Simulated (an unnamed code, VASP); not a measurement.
CaInH: VASP beside the unnamed code

```xyz
3
Lattice="2.7034 -3.6754 0.0000 2.7034 3.6754 0.0000 0.0000 0.0000 3.5307" Properties=species:S:1:pos:R:3 pbc="T T T"
Ca    2.7034    0.0000    1.7654
In    0.0000    0.0000    1.7654
H     2.7034    0.0000    0.0000
```

Alike in both runs: task relaxation of cell and atoms; functional PBE; k mesh 4 × 4 × 6; occupations gaussian, width 0.1 eV; no spin polarisation.

```csv
,VASP,unnamed code
version,VASP 6.6.1,unnamed code
potentials or method,"VASP PAW PBE potentials, release 64 (Ca_sv, In_d, H)","scalar-relativistic, plane waves, PAW"
plane-wave cutoff (eV),600,420
valence electrons in the cell,24,24
```

```tsv
	VASP	unnamed code	unnamed code less VASP
gap on the k mesh at the Fermi level, each at its own relaxed structure (eV)	none	none	-
relaxed volume (Å³/atom)	30.93	30.86	-0.064
relaxed cell length with the largest relative difference (Å)	4.798	4.788	-0.0098
energy change over the relaxation (meV/atom)	-495	-492	+3.1
```

A gap of «none» marks a metal or a gap that the smearing closes.

Caveats: the k mesh is coarse (spacing up to 0.36 Å⁻¹), so the values aren't converged; the volume moved by over 15 % (VASP).

Cost of the runs:

- unnamed code: 20 s of wall time on 1 thread of an Arm Neoverse V2, started by `dft run input.yaml --threads 1 --pin off --max-ram 2048MiB --backend cpu --events-out ev --progress --plain --runs-dir out`.

Each run was timed once on a shared host, so it is rough. The unnamed code's time covers its whole relaxation, of 10 steps. The unnamed code was a development build. These times show the scale of the cost.
